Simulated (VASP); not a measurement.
Method: PBE GGA + U (Dudarev), VASP's PBE PAW potentials (set 64) (plane waves; VASP).

The input files of a VASP run:

INCAR:
```
ALGO = Normal
CSHIFT = 0.1
EDIFF = 1E-7
ENCUT = 520
GGA = PE
ISMEAR = 0
ISPIN = 2
LASPH = .TRUE.
LCHARG = .FALSE.
LDAU = .TRUE.
LDAUJ = 0 0
LDAUL = 2 -1
LDAUPRINT = 1
LDAUTYPE = 2
LDAUU = 6.2 0
LMAXMIX = 4
LOPTICS = .TRUE.
LORBIT = 10
LREAL = .FALSE.
LWAVE = .FALSE.
MAGMOM = 1.7 -1.7 2*0.0
NBANDS = 60
NEDOS = 1001
NELM = 100
PREC = Accurate
SIGMA = 0.01
SYSTEM = NiO
```

KPOINTS:
```
Automatic mesh
0
Gamma
11 11 11
0 0 0
```

POSCAR:
```
NiO
1
    4.1835330848     2.0909254052     2.0909254052
    2.0909254052     4.1835330848     2.0909254052
    2.0909254052     2.0909254052     4.1835330848
Ni O
2 2
Direct
  0.0000000000   0.0000000000   1.0000000000
  0.5000000000   0.5000000000   0.5000000000
  0.2500000000   0.2500000000   0.2500000000
  0.7500000000   0.7500000000   0.7500000000
```

POTCAR, in this order: Ni O (PBE.64 set). Program: vasp_std.

The run wrote:

### OSZICAR
```
       N       E                     dE             d eps       ncg     rms          rms(c)
DAV:   1     0.256734843562E+03    0.25673E+03   -0.10583E+04 41372   0.712E+02
DAV:   2     0.111036494100E+02   -0.24563E+03   -0.20838E+03 35236   0.201E+02
DAV:   3    -0.186564294742E+02   -0.29760E+02   -0.27572E+02 40568   0.668E+01
DAV:   4    -0.192739056151E+02   -0.61748E+00   -0.61493E+00 41724   0.956E+00
DAV:   5    -0.192766745859E+02   -0.27690E-02   -0.27659E-02 43328   0.607E-01    0.218E+01
DAV:   6    -0.191276510368E+02    0.14902E+00   -0.22757E+00 43184   0.435E+01    0.263E+01
DAV:   7    -0.200979945967E+02   -0.97034E+00   -0.96473E-01 39904   0.140E+01    0.132E+01
DAV:   8    -0.203063126691E+02   -0.20832E+00   -0.25745E-01 41116   0.527E+00    0.819E+00
DAV:   9    -0.204629522365E+02   -0.15664E+00   -0.74534E-02 38900   0.406E+00    0.179E+00
DAV:  10    -0.204761495158E+02   -0.13197E-01   -0.27403E-02 43260   0.135E+00    0.455E-01
DAV:  11    -0.204783508443E+02   -0.22013E-02   -0.72784E-03 41440   0.393E-01    0.145E-01
DAV:  12    -0.204786563135E+02   -0.30547E-03   -0.81222E-04 41272   0.113E-01    0.712E-02
DAV:  13    -0.204787326261E+02   -0.76313E-04   -0.62763E-05 40836   0.757E-02    0.199E-02
DAV:  14    -0.204787421026E+02   -0.94765E-05   -0.19560E-05 43176   0.218E-02    0.137E-02
DAV:  15    -0.204787479587E+02   -0.58561E-05   -0.24724E-06 43836   0.173E-02    0.765E-03
DAV:  16    -0.204787502675E+02   -0.23088E-05   -0.19327E-06 44544   0.163E-02    0.326E-03
DAV:  17    -0.204787506158E+02   -0.34832E-06   -0.76279E-07 46388   0.866E-03    0.312E-03
DAV:  18    -0.204787507030E+02   -0.87151E-07   -0.19299E-07 42704   0.259E-03
   1 F= -.20478751E+02 E0= -.20478751E+02  d E =-.451222E-16  mag=     0.0000
 imaginary and real dielectric function
```

**OUTCAR**
```
------------------------ aborting loop because EDIFF is reached ----------------------------------------
  FORCE on cell =-STRESS in cart. coord.  units (eV):
  Direction    XX          YY          ZZ          XY          YZ          ZX
  --------------------------------------------------------------------------------------
  Total       -0.0449950     -0.0449950     -0.0449950     -0.0064194     -0.0064194     -0.0064194
  in kB       -1.9679480     -1.9679480     -1.9679480     -0.2807648     -0.2807648     -0.2807648
  external PRESSURE =      -1.9679480 kB  Pullay stress =       0.0000000 kB
  volume of cell :       36.63
      direct lattice vectors                 reciprocal lattice vectors
     4.183533085  2.090925405  2.090925405     0.358428521 -0.119444140 -0.119444140
     2.090925405  4.183533085  2.090925405    -0.119444140  0.358428521 -0.119444140
     2.090925405  2.090925405  4.183533085    -0.119444140 -0.119444140  0.358428521
 POSITION                                       TOTAL-FORCE (eV/Angst)
 -----------------------------------------------------------------------------------
      0.00000      0.00000      0.00000         0.000000      0.000000      0.000000
      4.18269      4.18269      4.18269         0.000000      0.000000     -0.000000
      2.09135      2.09135      2.09135         0.000000     -0.000000     -0.000000
      6.27404      6.27404      6.27404        -0.000000     -0.000000      0.000000
 -----------------------------------------------------------------------------------
    total drift:                                0.000000     -0.000000     -0.000000
  FREE ENERGIE OF THE ION-ELECTRON SYSTEM (eV)
  ---------------------------------------------------
  free  energy   TOTEN  =       -20.4787507030 eV

  energy  without entropy=      -20.4787507030  energy(sigma->0) =      -20.47875070

 total charge

# of ion       s       p       d       tot
------------------------------------------
    1        0.340   0.418   8.239   8.997
    2        0.340   0.418   8.239   8.997
    3        1.550   3.471   0.000   5.021
    4        1.550   3.471   0.000   5.021
--------------------------------------------------
tot          3.779   7.778  16.478  28.036

 magnetization (x)

# of ion       s       p       d       tot
------------------------------------------
    1       -0.002  -0.005   1.756   1.749
    2        0.002   0.005  -1.756  -1.749
    3        0.000   0.000   0.000   0.000
    4        0.000   0.000   0.000   0.000
--------------------------------------------------
tot          0.000   0.000   0.000   0.000

 plasma frequency squared (from intraband transitions) (eV^2)
  --------------------------------------------------------------------------------------
       0.000       0.000       0.000
       0.000       0.000       0.000
       0.000       0.000       0.000

 plasma frequency squared (from interband transitions, int dw w eps(2)(w)) (eV^2)
  --------------------------------------------------------------------------------------
     723.487       0.000      -0.124      -0.000      -0.124      -0.000
      -0.124       0.000     723.487       0.000      -0.124       0.000
      -0.124       0.000      -0.124      -0.000     723.487       0.000
```
(Selected blocks of OUTCAR.)

The compound is NiO in the rock salt, AFM-II order structure. It was relaxed first.
